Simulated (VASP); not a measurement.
# EuO (Fm-3m) in VASP: single point with PBEsol

Aim: the single point of EuO with PBEsol.

Program: VASP 6.6.1. These are calculated values, not measurements. Logs are shortened: lines on timing, memory, paths and dates and some standing lists are left out, and cuts for length are marked.

### 1 The cell of the first run

It takes space group Fm-3m (No. 225, cubic). Conventional cell: a = 5.180 Å, b = 5.180 Å, c = 5.180 Å, α = 90.00°, β = 90.00°, γ = 90.00°. Within 3.4 Å of Eu (site symmetry m-3m) lie 6 O at 2.59 Å. Within 3.4 Å of O (site symmetry m-3m) lie 6 Eu at 2.59 Å.

### 2 Single point, PBEsol, collinear spin, antiferromagnetic start

Contents of INCAR:

```
PREC = Accurate ; ENCUT = 520
EDIFF = 1E-7 ; ISMEAR = -1
SIGMA = 0.05 ; LREAL = False
LASPH = True ; NELM = 150
ALGO = Normal ; ISIF = 2
LWAVE = False ; LCHARG = False
ISPIN = 2 ; MAGMOM = 7 -7 0 0
LORBIT = 11 ; LMAXMIX = 6
GGA = PS ; NBANDS = 35
```

Contents of KPOINTS:

```
regular mesh
0
Gamma
  7 7 5
```

Contents of POSCAR:

```
EuO
1.0
    0.0000000000     -2.5898978400     -2.5898978400
    0.0000000000      2.5898978400     -2.5898978400
    5.1797956800      0.0000000000      0.0000000000
Eu O
2 2
Direct
    0.5000000000      0.5000000000      0.5000000000
    0.0000000000      0.0000000000      0.0000000000
    0.5000000000      0.5000000000      0.0000000000
    0.0000000000      0.0000000000      0.5000000000
```

Potentials or basis: VASP PAW PBE potentials, release 64 (Eu, O).

On the command line:

```bash
cat potpaw_PBE.64/Eu/POTCAR potpaw_PBE.64/O/POTCAR > POTCAR
mpirun -np 1 vasp_std > vasp.out
```

OUTCAR:

```text
PREC = Accurate
   ENCUT = 520
   EDIFF = 1E-7
   ISMEAR = -1
   LREAL = False
   LASPH = True
   NELM = 150
   ISIF = 2
   ISPIN = 2
   LORBIT = 11
   GGA = PS

 ion  position               nearest neighbor table
   1  0.500  0.500  0.500-   3 2.59   4 2.59   3 2.59   4 2.59   4 2.59   4 2.59
   2  0.000  0.000  0.000-   3 2.59   4 2.59   4 2.59   3 2.59   3 2.59   3 2.59
   3  0.500  0.500  0.000-   1 2.59   2 2.59   1 2.59   2 2.59   2 2.59   2 2.59
   4  0.000  0.000  0.500-   1 2.59   2 2.59   2 2.59   1 2.59   1 2.59   1 2.59

  LATTYP: Found a simple tetragonal cell.
 ALAT       =     3.6626686505
 C/A-ratio  =     1.4142135624

  Lattice vectors:

 A1 = (   0.0000000000,  -2.5898978400,  -2.5898978400)
 A2 = (   0.0000000000,   2.5898978400,  -2.5898978400)
 A3 = (   5.1797956800,   0.0000000000,   0.0000000000)

Analysis of symmetry for initial positions (statically):
=====================================================================
 Subroutine PRICEL returns following result:

  LATTYP: Found a face centered cubic cell.
 ALAT       =     5.1797956800
[... 12 lines left out ...]
 Subroutine GETGRP returns: Found 16 space group operations
 (whereof 16 operations were pure point group operations)
 out of a pool of 16 trial point group operations.

The static configuration has the point symmetry D_4h.

Analysis of symmetry for dynamics (positions and initial velocities):
=====================================================================
 Subroutine PRICEL returns following result:

  LATTYP: Found a face centered cubic cell.
 ALAT       =     5.1797956800
[... 12 lines left out ...]
 Subroutine GETGRP returns: Found 16 space group operations
 (whereof 16 operations were pure point group operations)
 out of a pool of 16 trial point group operations.

The dynamic configuration has the point symmetry D_4h.

Analysis of structural, dynamic, and magnetic symmetry:
=====================================================================
 Subroutine PRICEL returns following result:

  LATTYP: Found a face centered cubic cell.
 ALAT       =     5.1797956800
[... 12 lines left out ...]
 Subroutine GETGRP returns: Found 16 space group operations
 (whereof 16 operations were pure point group operations)
 out of a pool of 16 trial point group operations.

The overall configuration has the point symmetry D_4h.

 Subroutine INISYM returns: Found 16 space group operations
 (whereof 16 operations are pure point group operations),
 and found     2 'primitive' translations

----------------------------------------------------------------------------------------

                                     Primitive cell

  volume of cell :      34.7438

  direct lattice vectors                    reciprocal lattice vectors
    -2.589897840  0.000000000  2.589897840    -0.193057808  0.193057808  0.193057808
    -2.589897840 -2.589897840  0.000000000    -0.193057808 -0.193057808 -0.193057808
    -0.000000000 -2.589897840  2.589897840     0.193057808 -0.193057808  0.193057808

  length of vectors
     3.662668650  3.662668650  3.662668650     0.334385932  0.334385932  0.334385932

  position of ions in fractional coordinates (direct lattice)
     0.000000000  0.000000000  1.000000000
     0.500000000  0.500000000  0.500000000

  ion indices of the primitive-cell ions
   primitive index   ion index
                 1           1
                 2           3

----------------------------------------------------------------------------------------

 KPOINTS: regular mesh

Automatic generation of k-mesh.
 Grid dimensions read from file:
 generate k-points for:    7    7    5

 Generating k-lattice:

  Cartesian coordinates                     Fractional coordinates (reciprocal lattice)
     0.000000000 -0.027579687 -0.027579687     0.142857143  0.000000000  0.000000000
     0.000000000  0.027579687 -0.027579687     0.000000000  0.142857143  0.000000000
     0.038611562  0.000000000  0.000000000     0.000000000  0.000000000  0.200000000

  Length of vectors
     0.039003567  0.039003567  0.038611562

  Shift w.r.t. Gamma in fractional coordinates (k-lattice)
     0.000000000  0.000000000  0.000000000

 Subroutine IBZKPT returns following result:
 ===========================================

 Found     30 irreducible k-points:

 Following reciprocal coordinates:
            Coordinates               Weight
  0.000000  0.000000  0.000000      1.000000
  0.142857  0.000000  0.000000      4.000000
  0.285714  0.000000  0.000000      4.000000
  0.428571  0.000000  0.000000      4.000000
  0.142857  0.142857  0.000000      4.000000
  0.285714  0.142857  0.000000      8.000000
[... 16 lines left out ...]
  0.285714  0.000000  0.400000      8.000000
  0.428571  0.000000  0.400000      8.000000
 [... further k-points ...]
   k-points           NKPTS =     30   k-points in BZ     NKDIM =     30   number of bands    NBANDS=     35
   number of dos      NEDOS =    301   number of ions     NIONS =      4
   total plane-waves  NPLWV =  31360
   dimension x,y,z NGX =    28 NGY =   28 NGZ =   40
   dimension x,y,z NGXF=    56 NGYF=   56 NGZF=   80
   ions per type =               2   2
   NGX,Y,Z   is equivalent  to a cutoff of  12.71, 12.71, 12.84 a.u.
   NGXF,Y,Z  is equivalent  to a cutoff of  25.42, 25.42, 25.68 a.u.
 SYSTEM =  unknown system
   PREC   = accura    normal or accurate (medium, high low for compatibility)
   ISTART =      0    job   : 0-new  1-cont  2-samecut
   ICHARG =      2    charge: 1-file 2-atom 10-const
   ISPIN  =      2    spin polarized calculation?
   LNONCOLLINEAR =      F non collinear calculations
   LSORBIT =      F    spin-orbit coupling
   LASPH  =      T    aspherical Exc in radial PAW
   ENCUT  =  520.0 eV  38.22 Ry    6.18 a.u.   6.81  6.81  9.63*2*pi/ulx,y,z
   NELM   =    150;   NELMIN=  2; NELMDL= -5     # of ELM steps
   EDIFF  = 0.1E-06   stopping-criterion for ELM
   LREAL  =      F    real-space projection
   EDIFFG = 0.1E-05   stopping-criterion for IOM
   NSW    =      0    number of steps for IOM
   IBRION =     -1    ionic relax: 0-MD 1-quasi-New 2-CG
   NFREE  =      0    steps in history (QN), initial steepest desc. (CG)
   ISIF   =      2    stress and relaxation
   ISYM   =      2    0-nonsym 1-usesym 2-fastsym
   POTIM  = 0.5000    time-step for ionic-motion
   TEBEG  =    0.0;   TEEND  =   0.0 temperature during run
   PSTRESS=    0.0 pullay stress
   NELECT =      46.0000    total number of electrons
   NUPDOWN=      -1.0000    fix difference up-down
   EMIN   =  10.00;   EMAX   =-10.00  energy-range for DOS
   EFERMI =   0.00;   METHOD = LEGACY
   ISMEAR =    -1;   SIGMA  =   0.05  broadening in eV -4-tet -1-fermi 0-gaus
   EFERMI_NEDOS =   21; number of points for ismear=-14 and -15
   IALGO  =     38    algorithm
   IMIX   =      4    mixing-type and parameters
     AMIX     =   0.40;   BMIX     =  1.00
     AMIX_MAG =   1.60;   BMIX_MAG =  1.00
  volume/ion in A,a.u.               =      17.37       117.23
  Fermi-wavevector in a.u.,A,eV,Ry     =   1.426784  2.696230 27.697540  2.035712
  Thomas-Fermi vector in A             =   2.547024
   LORBIT       =     11    0 simple, 1 ext, 2 COOP (PROOUT), +10 PAW based schemes
   GGA     = PS    functional components
   LHFCALC =     F    Hartree Fock is set to
   AEXX    =    0.0000 exact exchange contribution
   IVDW    =     0    specifies the selected vdW correction
   LEPSILON=     F    determine dielectric tensor
   LRPA    =     F    only Hartree local field effects (RPA)
 spin polarized calculation
  energy-cutoff  :      520.00
  volume of cell :       69.49
 maximum number of plane-waves:      1900
 NGX is ok and might be reduce to    28
   NGX = 13   NGY = 13   NGZ = 19

 number of electron      45.9999995 magnetization       0.0000000

 number of electron      45.9999995 magnetization      -0.0000000

 Free energy of the ion-electron system (eV)
  ---------------------------------------------------
  ext. energy  EPLUGINS =         0.00000000
  ---------------------------------------------------
  free energy    TOTEN  =       -45.19279581 eV

  energy without entropy =      -45.16139773  energy(sigma->0) =      -45.17709677

 E-fermi :   4.3456     XC(G=0): -11.0193

 val. band max:        4.3263240543   @ k =   0.0000   0.0000   0.0000
 cond. band min:       4.4254052153   @ k =   0.4286   0.2857   0.0000
 fundamental gap:      0.0990811610
 Fermi energy:         4.3456234194

 spin component 1

 k-point     1 :       0.0000    0.0000    0.0000
  band No.  band energies     occupation
      1     -37.0555      1.00000
      2     -34.0563      1.00000
      3     -16.0103      1.00000
      4     -15.6972      1.00000
      5     -15.6972      1.00000
      6     -14.2288      1.00000
[... 901 lines left out ...]
     34       8.9488      0.00000
     35       9.3829      0.00000

 [... further k-points ...]

 spin component 2

 k-point     1 :       0.0000    0.0000    0.0000
  band No.  band energies     occupation
      1     -37.0555      1.00000
      2     -34.0563      1.00000
      3     -16.0103      1.00000
      4     -15.6972      1.00000
      5     -15.6972      1.00000
      6     -14.2288      1.00000
[... 901 lines left out ...]
     34       8.9502      0.00000
     35       9.2510      0.00000

 [... further k-points ...]

------------------------ aborting loop because EDIFF is reached ----------------------------------------

  FORCE on cell =-STRESS in cart. coord.  units (eV):
  Direction    XX          YY          ZZ          XY          YZ          ZX
  --------------------------------------------------------------------------------------
  -------------------------------------------------------------------------------------
  Total       -4.6613137     -4.9486342     -4.9486342      0.0000000      0.0000000      0.0000000
  in kB     -107.4758826   -114.1006309   -114.1006309      0.0000000      0.0000000      0.0000000
  external PRESSURE =    -111.8923815 kB  Pullay stress =       0.0000000 kB

 VOLUME and BASIS-vectors are now :
 -----------------------------------------------------------------------------
  energy-cutoff  :      520.00
  volume of cell :       69.49
      direct lattice vectors                 reciprocal lattice vectors
     0.000000000 -2.589897840 -2.589897840     0.000000000 -0.193057808 -0.193057808
     0.000000000  2.589897840 -2.589897840     0.000000000  0.193057808 -0.193057808
     5.179795680  0.000000000  0.000000000     0.193057808  0.000000000  0.000000000

 POSITION                                       TOTAL-FORCE (eV/Angst)
 -----------------------------------------------------------------------------------
      2.58990      0.00000     -2.58990        -0.000000      0.000000      0.000000
      0.00000      0.00000      0.00000         0.000000      0.000000      0.000000
      0.00000      0.00000     -2.58990         0.000000     -0.000000     -0.000000
      2.58990      0.00000      0.00000         0.000000     -0.000000     -0.000000
 -----------------------------------------------------------------------------------
    total drift:                                0.000000      0.000000     -0.000000

  FREE ENERGIE OF THE ION-ELECTRON SYSTEM (eV)
  ---------------------------------------------------
  free  energy   TOTEN  =       -45.1927958089 eV

  energy  without entropy=      -45.1613977300  energy(sigma->0) =      -45.17709677

 total charge

# of ion       s       p       d       f       tot
--------------------------------------------------
    1        2.025   5.728   0.378   6.606  14.737
    2        2.025   5.728   0.378   6.606  14.737
    3        1.550   3.360   0.000   0.000   4.909
    4        1.550   3.360   0.000   0.000   4.909
--------------------------------------------------
tot          7.150  18.176   0.756  13.211  39.293

 magnetization (x)

# of ion       s       p       d       f       tot
--------------------------------------------------
    1       -0.011  -0.099   0.062   6.548   6.500
    2        0.011   0.099  -0.062  -6.548  -6.500
    3        0.002   0.034   0.000   0.000   0.036
    4       -0.002  -0.034   0.000   0.000  -0.036
--------------------------------------------------
tot          0.000   0.000   0.000   0.000   0.000
```

Run time: 8.7 min. Hardware: 1 thread of Intel Xeon 8259CL, shared host; peak memory 0.29 GiB.

Results:

```yaml
Free_energy: -45.1928 eV
Pressure: -11.2 GPa
Band_gap_on_the_k_mesh: zero (filled and empty bands overlap)
Net_moment: 0.00 μB per cell
Site_moments: Eu +6.50, -6.50; O +0.04, -0.04 μB
Valence_electrons_inside_the_program's_atomic_spheres: Eu 14.74; O 4.91
```

Stress tensor (GPa, compression positive):
```
-10.75   0.00   0.00
  0.00 -11.41   0.00
  0.00   0.00 -11.41
```

Caveat: the cell stands under tension; the PAW data sets were made with another functional, which shifts forces and pressure a little; spin-orbit coupling is left out, which moves the levels of the heavy elements; semilocal functionals describe open f shells poorly, which spoils levels, moments and volumes. With open d or f shells a metallic result of PBEsol can be an artefact of self-interaction; +U or a hybrid may open a gap.

The gap in the log of VASP goes by the Fermi energy; the results here count the filled bands.